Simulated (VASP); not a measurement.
Level of theory: HSE06 screened hybrid, VASP's PBE PAW potentials (set 64) (plane waves; VASP).

VASP ran on this input.

**INCAR**
```
SYSTEM = Ga36N35
PREC = Normal
ENCUT = 400
EDIFF = 1E-5
NELM = 50
ALGO = Normal
LREAL = Auto
LASPH = .TRUE.
ISMEAR = 0
SIGMA = 0.05
GGA = PE
LMAXMIX = 4
LWAVE = .FALSE.
LCHARG = .FALSE.
NELMIN = 4
ISYM = 0
ISPIN = 2
NUPDOWN = 3
MAGMOM = 71*0.0423
LORBIT = 10
HFSCREEN = 0.2
AEXX = 0.25
LHFCALC = .TRUE.
PRECFOCK = Fast
ISIF = 0
```

**POSCAR**
```
Ga36N35
1
    4.8683178927    -8.4321738171     0.0000000000
    4.8683178927     8.4321738171     0.0000000000
    0.0000000000     0.0000000000    10.5562839806
Ga N
36 35
Direct
  0.2231528748   0.1111362897   0.2491416176
  0.1111086177   0.2220464225   0.0002248420
  0.2215293356   0.1108918984   0.7493339612
  0.1110230420   0.2222786166   0.4998932423
  0.2241304871   0.4445540576   0.2497642204
  0.1110674150   0.5552537803   0.0009312059
  0.2208564928   0.4439997214   0.7505766764
  0.1113404329   0.5561281843   0.4999556036
  0.2222818926   0.7773782409   0.2497639616
  0.1110864521   0.8889082415   0.0004937482
  0.2221659181   0.7778337232   0.7499904098
  0.1113350337   0.8885707057   0.4996467433
  0.5550925412   0.1109575127   0.2493245177
  0.4441618280   0.2212590472   0.9980975482
  0.5558930366   0.1108392641   0.7493425412
  0.4479116427   0.2297574084   0.5008486885
  0.5552866438   0.4410052591   0.2524869288
  0.4445053996   0.5552839434   0.9993681957
  0.5555215827   0.4446449210   0.7506849741
  0.4482224476   0.5524706172   0.5040493007
  0.5549265412   0.7753999226   0.2497123639
  0.4446245429   0.8888875626   0.0006701793
  0.5557807064   0.7789028191   0.7506147362
  0.4436326527   0.8884943401   0.4998306051
  0.8888428217   0.1105459529   0.2499252617
  0.7777739654   0.2220306956   0.0000412333
  0.8887660131   0.1109762080   0.7499096212
  0.7777471467   0.2221966242   0.4997369777
  0.8883803916   0.4444147621   0.2496739704
  0.7781445894   0.5554132614   0.9990682165
  0.8894643723   0.4439608726   0.7500858113
  0.7707878384   0.5525460517   0.5030911045
  0.8878701972   0.7756750310   0.2495069003
  0.7778284402   0.8888393554   0.0005599713
  0.8895359423   0.7787685917   0.7501890762
  0.7775804999   0.8888402740   0.5000263648
  0.2248396621   0.1136727933   0.4380032020
  0.1111411254   0.2218450285   0.1882983418
  0.2213623387   0.1105427688   0.9370653262
  0.1106520539   0.2221915643   0.6877078427
  0.2255058880   0.4449325691   0.4386681386
  0.1113049527   0.5546019981   0.1891337459
  0.2215293186   0.4439886982   0.9382961119
  0.1110767872   0.5556853973   0.6877881005
  0.2220966370   0.7776980280   0.4377223142
  0.1105547002   0.8883556227   0.1886702721
  0.2222569702   0.7776474105   0.9383767422
  0.1111652411   0.8889605512   0.6874070485
  0.5552093429   0.1136008255   0.4382286060
  0.4424437770   0.2175358367   0.1841443100
  0.5560235897   0.1104136429   0.9370850885
  0.4444831816   0.2223476078   0.6890574434
  0.4442884577   0.5551029890   0.1862434672
  0.5556233513   0.4439959046   0.9382304401
  0.4436866375   0.5560601467   0.6918241512
  0.5550495646   0.7747134130   0.4384412364
  0.4449498007   0.8881257893   0.1888380411
  0.5558746742   0.7782057283   0.9383434501
  0.4442889881   0.8889582911   0.6876394521
  0.8888183308   0.1110338925   0.4378952111
  0.7777826493   0.2217569233   0.1881839592
  0.8888930087   0.1108926860   0.9380764219
  0.7779717118   0.2220427571   0.6875596105
  0.8861280803   0.4448314394   0.4385615054
  0.7799349741   0.5558203563   0.1855090401
  0.8894285061   0.4439219736   0.9378096398
  0.7784737486   0.5558012571   0.6908206541
  0.8861705751   0.7748585351   0.4382317095
  0.7776818026   0.8882305708   0.1885560912
  0.8892126800   0.7782946516   0.9378933937
  0.7777231138   0.8889971718   0.6878825698
```

### KPOINTS
```
Automatic mesh
0
gamma
  1 1 1
0 0 0
```

POTCAR, in this order: Ga N (PBE.64 set). Program: vasp_gam. Read from the step before: WAVECAR.

What VASP printed:

File OSZICAR:
```
       N       E                     dE             d eps       ncg     rms          rms(c)
DAV:   1    -0.511052584730E+03   -0.51105E+03   -0.22102E+01   716   0.124E+01    0.942E+00
DAV:   2    -0.511216509368E+03   -0.16392E+00   -0.72769E-01   864   0.143E+00    0.645E+00
DAV:   3    -0.511209778107E+03    0.67313E-02   -0.29814E-02   816   0.437E-01    0.379E+00
DAV:   4    -0.511219096074E+03   -0.93180E-02   -0.39687E-02   800   0.436E-01    0.215E+00
DAV:   5    -0.511212748386E+03    0.63477E-02   -0.88030E-03   856   0.222E-01    0.120E+00
DAV:   6    -0.511210119105E+03    0.26293E-02   -0.24771E-03   896   0.131E-01    0.662E-01
DAV:   7    -0.511209230575E+03    0.88853E-03   -0.76196E-04   824   0.730E-02    0.366E-01
DAV:   8    -0.511208926565E+03    0.30401E-03   -0.15180E-04   824   0.318E-02    0.206E-01
DAV:   9    -0.511208829468E+03    0.97097E-04   -0.70101E-05   824   0.203E-02    0.113E-01
DAV:  10    -0.511208803765E+03    0.25703E-04   -0.19772E-05   514   0.117E-02    0.620E-02
DAV:  11    -0.511208798418E+03    0.53466E-05   -0.10696E-05   432   0.773E-03
   1 F= -.51120880E+03 E0= -.51120880E+03  d E =-.371378E-08  mag=     3.0000
```

### OUTCAR
```
------------------------ aborting loop because EDIFF is reached ----------------------------------------
  volume of cell :      866.68
      direct lattice vectors                 reciprocal lattice vectors
     4.868317893 -8.432173817  0.000000000     0.102704879 -0.059296690  0.000000000
     4.868317893  8.432173817  0.000000000     0.102704879  0.059296690  0.000000000
     0.000000000  0.000000000 10.556283981     0.000000000  0.000000000  0.094730305
  FREE ENERGIE OF THE ION-ELECTRON SYSTEM (eV)
  ---------------------------------------------------
  free  energy   TOTEN  =      -511.2087984183 eV

  energy  without entropy=     -511.2087984146  energy(sigma->0) =     -511.20879842

  exchange ACFDT corr.  =         0.00000000  see jH, gK, PRB 81, 115126

 total charge

# of ion       s       p       d       tot
------------------------------------------
    1        1.019   1.389   0.379   2.788
    2        1.020   1.389   0.377   2.786
    3        1.019   1.395   0.380   2.795
    4        1.018   1.389   0.381   2.787
    5        1.018   1.386   0.378   2.782
    6        1.020   1.387   0.376   2.783
    7        1.020   1.399   0.383   2.802
    8        1.020   1.359   0.364   2.743
    9        1.020   1.389   0.378   2.787
   10        1.020   1.387   0.375   2.782
   11        1.018   1.385   0.377   2.779
   12        1.020   1.361   0.364   2.745
   13        1.019   1.388   0.379   2.786
   14        1.022   1.404   0.384   2.810
   15        1.020   1.396   0.381   2.797
   16        1.037   1.215   0.285   2.537
   17        1.102   1.197   0.249   2.548
   18        1.020   1.394   0.380   2.793
   19        1.020   1.396   0.385   2.801
   20        1.045   1.217   0.282   2.544
   21        1.019   1.387   0.378   2.784
   22        1.020   1.387   0.376   2.783
   23        1.020   1.397   0.382   2.799
   24        1.020   1.361   0.364   2.745
   25        1.020   1.390   0.379   2.789
   26        1.020   1.389   0.376   2.785
   27        1.021   1.393   0.379   2.793
   28        1.018   1.389   0.381   2.788
   29        1.019   1.386   0.378   2.783
   30        1.020   1.398   0.381   2.800
   31        1.020   1.399   0.382   2.801
   32        1.042   1.217   0.284   2.542
   33        1.019   1.389   0.379   2.787
   34        1.020   1.389   0.377   2.786
   35        1.019   1.396   0.381   2.796
   36        1.017   1.387   0.380   2.785
   37        1.243   2.419   0.000   3.662
   38        1.239   2.440   0.000   3.679
   39        1.240   2.439   0.000   3.679
   40        1.238   2.444   0.000   3.682
   41        1.242   2.418   0.000   3.661
   42        1.239   2.441   0.000   3.680
   43        1.239   2.441   0.000   3.681
   44        1.238   2.446   0.000   3.683
   45        1.237   2.448   0.000   3.685
   46        1.239   2.441   0.000   3.680
   47        1.240   2.436   0.000   3.676
   48        1.238   2.444   0.000   3.682
   49        1.243   2.419   0.000   3.661
   50        1.246   2.436   0.000   3.682
   51        1.240   2.440   0.000   3.680
   52        1.243   2.436   0.000   3.679
   53        1.245   2.433   0.000   3.678
   54        1.240   2.444   0.000   3.683
   55        1.244   2.441   0.000   3.685
   56        1.243   2.419   0.000   3.661
   57        1.239   2.441   0.000   3.680
   58        1.240   2.441   0.000   3.680
   59        1.238   2.445   0.000   3.683
   60        1.237   2.445   0.000   3.682
   61        1.239   2.440   0.000   3.679
   62        1.240   2.438   0.000   3.679
   63        1.238   2.444   0.000   3.682
   64        1.242   2.419   0.000   3.661
   65        1.245   2.435   0.000   3.680
   66        1.239   2.441   0.000   3.680
   67        1.243   2.440   0.000   3.683
   68        1.243   2.419   0.000   3.662
   69        1.239   2.441   0.000   3.680
   70        1.240   2.440   0.000   3.680
   71        1.238   2.444   0.000   3.682
--------------------------------------------------
tot         80.265 134.578  13.192 228.035

 magnetization (x)

# of ion       s       p       d       tot
------------------------------------------
    1        0.007  -0.000   0.005   0.012
    2        0.006  -0.003   0.007   0.009
    3        0.006  -0.000   0.004   0.010
    4        0.009  -0.001   0.002   0.009
    5        0.008  -0.000   0.004   0.012
    6        0.007  -0.003   0.006   0.010
    7        0.007   0.001   0.004   0.011
    8        0.002  -0.001   0.000   0.001
    9        0.009  -0.001   0.004   0.012
   10        0.007  -0.003   0.006   0.010
   11        0.008  -0.003   0.003   0.008
   12        0.001  -0.002   0.001   0.001
   13        0.007  -0.001   0.005   0.012
   14        0.007   0.005   0.008   0.021
...
```
(Selected blocks of OUTCAR.)

The supercell is sampled at Γ alone, which is coarse: total energies, pressure and levels can be off, energies of defects by several tenths of an eV.

The cell is a supercell with a defect, built from GaN (wurtzite): vac_N, neutral. NUPDOWN = 3 holds it in a high-spin state with three unpaired electrons. This is an excited state, not the ground state: the highest filled spin-up level (4.56 eV) lies well above the lowest empty spin-down level (2.01 eV). The cell's shape comes from a PBE relaxation.
